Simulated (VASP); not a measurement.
A VASP calculation is set up with these files.

File KPOINTS:
```
Automatic mesh
0
Gamma
4 4 4
0 0 0
```

### INCAR
```
! general
SYSTEM  = KZnF3
PREC    = Accurate
ENCUT   = 400   ! plane-wave cut-off (eV)
LREAL   = .FALSE.
LASPH   = .TRUE.   ! aspherical one-centre terms

! electronic loop
EDIFF   = 1E-6
NELM    = 100
ALGO    = Normal
LMAXMIX = 4

! smearing
ISMEAR  = -1   ! Fermi-Dirac
SIGMA   = 0.01

! functional
GGA     = PE   ! PBE

! ions
ISIF    = 2   ! forces and stress, cell fixed

! output
LWAVE   = .FALSE.
LCHARG  = .FALSE.
```

### POSCAR
```
KZnF3
1
    3.9937050000     0.0000000000     0.0000000000
    0.0000000000     3.9937050000     0.0000000000
    0.0000000000     0.0000000000     3.9937050000
K Zn F
1 1 3
Direct
 -0.0044910000   0.0015670000  -0.0004430000
  0.4942520000   0.4999260000   0.5030000000
  0.5137810000   0.0061910000   0.4895090000
  0.0123720000   0.4945320000   0.4988030000
  0.4840850000   0.4977830000   0.0091310000
```

POTCAR, in this order: K_sv Zn F (PBE.64 set). Program: vasp_std.

Question: Write an equivalent input for the unnamed code.

Answer: One equivalent input (not run):
Unnamed-code input:
```yaml
crystal:
  lattice:
    - [3.9937050, 0.0000000, 0.0000000]
    - [0.0000000, 3.9937050, 0.0000000]
    - [0.0000000, 0.0000000, 3.9937050]
  atoms:
    - { symbol: K, position: [-0.0044910, 0.0015670, -0.0004430] }
    - { symbol: Zn, position: [0.4942520, 0.4999260, 0.5030000] }
    - { symbol: F, position: [0.5137810, 0.0061910, 0.4895090] }
    - { symbol: F, position: [0.0123720, 0.4945320, 0.4988030] }
    - { symbol: F, position: [0.4840850, 0.4977830, 0.0091310] }
kpoints:
  mp_grid: { grid: [4, 4, 4] }
hamiltonian:
  xc: pbe
  pseudopotentials: { kind: paw }
scf:
  occupations: { method: fermi_dirac, width: 0.01 }
  max_iter: 100
output: { forces: true, stress: true, eigenvalues: true }
```
The two are equivalent in intent, not identical: each code has its own PAW files, so the cut-off isn't converted (ENCUT is set for VASP's; basis.ecutwfc is left out, and the unnamed code then takes the one that its files recommend); the unnamed code stops its SCF on the density residual and VASP on the energy change (EDIFF).

The structure is a typed KZnF3 crystal (Pm-3m). The cell was not relaxed at this level, atoms are displaced from their ideal sites.
